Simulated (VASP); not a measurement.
VASP runs on SiTe₂ (space group P-3m1) share one base input (PBE GGA, plane waves, VASP's PBE PAW potentials (set 64)) and change the settings named in each case.

### KPOINTS
```
Automatic mesh
0
Gamma
8 8 4
0 0 0
```

**POSCAR**
```
SiTe2
1.0
  3.8004700000   0.0000000000   0.0000000000
 -1.9002350000   3.2913040000   0.0000000000
  0.0000000000   0.0000000000   7.0790900000
Si Te
1 2
direct
  0.0000000000   0.0000000000   0.0000000000
  0.3333330000   0.6666670000   0.7734100000
  0.6666670000   0.3333330000   0.2265900000
```

### INCAR
```
ISIF = 2   ! forces and stress, cell fixed
ENCUT = 400
LASPH = .TRUE.   ! aspherical one-centre terms
GGA = PE
ISMEAR = 1   ! Methfessel-Paxton
LMAXMIX = 4
ALGO = Normal
LREAL = .FALSE.   ! projection in real space or not
LWAVE = .FALSE.
SIGMA = 0.1
NELM = 100
PREC = Accurate
EDIFF = 1E-6
LCHARG = .FALSE.
SYSTEM = SiTe2
```

POTCAR, in this order: Si Te (PBE.64 set). Program: vasp_std.

```tsv
change	E(σ→0) (eV/atom)	largest force (eV/Å)	−TS (eV)
base run	-3.8569	0.251	-0.0013
ISMEAR = 0, NELECT = 15.5, SIGMA = 0.05	___	___	-0.0026
ISMEAR = 0, NELECT = 15.9, SIGMA = 0.05	-4.0396	0.323	-0.0029
ISMEAR = 0, NELECT = 15.98, SIGMA = 0.05	-3.8935	0.264	-0.0027
ISMEAR = 0, NELECT = 16.02, SIGMA = 0.05	-3.8201	0.235	-0.0023
ISMEAR = 0, NELECT = 16.1, SIGMA = 0.05	___	___	-0.0006
ISMEAR = 0, NELECT = 16.5, SIGMA = 0.05	-2.8953	0.156	-0.0010
```

### Question
Fill in the missing entries.

### Answer

- ISMEAR = 0, NELECT = 15.5, SIGMA = 0.05, E(σ→0) (eV/atom): -4.7442
- ISMEAR = 0, NELECT = 15.5, SIGMA = 0.05, largest force (eV/Å): 0.514
- ISMEAR = 0, NELECT = 16.1, SIGMA = 0.05, E(σ→0) (eV/atom): -3.6721
- ISMEAR = 0, NELECT = 16.1, SIGMA = 0.05, largest force (eV/Å): 0.175

The neutral cell has 16 electrons. Charged cells carry a uniform compensating background, and their energies hang on the zero chosen for the average potential, so their change with NELECT says nothing about stability. The −TS term comes from the smearing and depends on the k-mesh, which was not varied here, so its jumps between rows should not be read as physical. Unless said otherwise, spin-orbit coupling is left out, though it shifts the bands of the heavy elements here.

Left out are runs that ran out of time, are held back, or changed the cell or the kind of run, fixed moments of cells without a moment, rows past the twelfth, gaps on odd meshes, pressures of charged cells and columns that move by less than the noise.

The structure comes from a computed database's SiTe2 entry (P-3m1); how it stands against other phases isn't given here. The cell was not relaxed at this level, forces remain on its atoms.
